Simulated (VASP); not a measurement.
VASP runs on ZnCr$_{3}$C (a trial cell in the cubic-perovskite structure, space group Pm-3m) share one base input (PBE GGA, plane waves, VASP's PBE PAW potentials (set 64)) and change the settings named in each case.

**POSCAR**
```
ZnCr3C
1
    3.9941610000     0.0000000000     0.0000000000
    0.0000000000     3.9941610000     0.0000000000
    0.0000000000     0.0000000000     3.9941610000
Zn C Cr
1 1 3
Direct
  0.0000000000   0.0000000000   0.0000000000
  0.5000000000   0.5000000000   0.5000000000
  0.0000000000   0.5000000000   0.5000000000
  0.5000000000   0.5000000000   0.0000000000
  0.5000000000   0.0000000000   0.5000000000
```

**INCAR**
```
SYSTEM = ZnCr3C
PREC = Accurate
ENCUT = 520
EDIFF = 1E-6
NELM = 100
ALGO = Normal
LREAL = .FALSE.
LASPH = .TRUE.
ISMEAR = 0
SIGMA = 0.05
GGA = PE
LMAXMIX = 4
ISPIN = 2
MAGMOM = 0.0 0.0 3.0 3.0 3.0
LORBIT = 10
LWAVE = .FALSE.
LCHARG = .FALSE.
ISIF = 2
```

File KPOINTS:
```
Automatic mesh
0
Gamma
5 5 5
0 0 0
```

POTCAR, in this order: Zn C Cr_pv (PBE.64 set). Program: vasp_std.

| change | E(σ→0) (eV/atom) | pressure (GPa) | moment (μB) | −TS (eV) |
|---|---|---|---|---|
| base run | -7.5854 | -7.94 | 6.25 | -0.0033 |
| GGA = 91 | -7.5405 | -14.98 | 3.81 | -0.0096 |
| IVDW = 13 | -7.9208 | -12.04 | 6.25 | -0.0033 |
| AGGAC = 0.0, GGA = BO, LUSE_VDW = .TRUE., PARAM1 = 0.1833333333, PARAM2 = 0.22 | -4.8013 | ___ | ___ | ___ |
| IVDW = 11 | -7.9205 | ___ | 6.25 | -0.0033 |
| GGA removed, LMIXTAU = .TRUE., METAGGA = SCAN | -15.6676 | -6.21 | 7.61 | -0.0031 |
| GGA = RP | -7.1571 | -3.81 | 6.27 | -0.0027 |

Q: What belongs in the gaps?

A: 
- IVDW = 11, pressure (GPa): -11.06
- AGGAC = 0.0, GGA = BO, LUSE_VDW = .TRUE., PARAM1 = 0.1833333333, PARAM2 = 0.22, pressure (GPa): -14.36
- AGGAC = 0.0, GGA = BO, LUSE_VDW = .TRUE., PARAM1 = 0.1833333333, PARAM2 = 0.22, moment (μB): 4.39
- AGGAC = 0.0, GGA = BO, LUSE_VDW = .TRUE., PARAM1 = 0.1833333333, PARAM2 = 0.22, −TS (eV): -0.0126

Energies of different potentials or functionals have different zeros. The moments were started parallel, and other spin orders were not tried in this run. The runs with GGA = 91 and GGA = BO ended with much smaller moments than the base run, so their pressures reflect a different magnetic state as well as the functional. VOSKOWN was left at its default, so GGA = 91 ran without the Vosko-Wilk-Nusair spin interpolation that is advised for it and that tends to raise moments.

Left out are runs that ran out of time, are held back, or changed the cell or the kind of run, fixed moments of cells without a moment, rows past the twelfth, gaps on odd meshes, pressures of charged cells and columns that move by less than the noise.

The structure was generated: ZnCr3C was put into the cubic-perovskite type (Pm-3m), which need not be its known phase. The cell was not relaxed at this level.
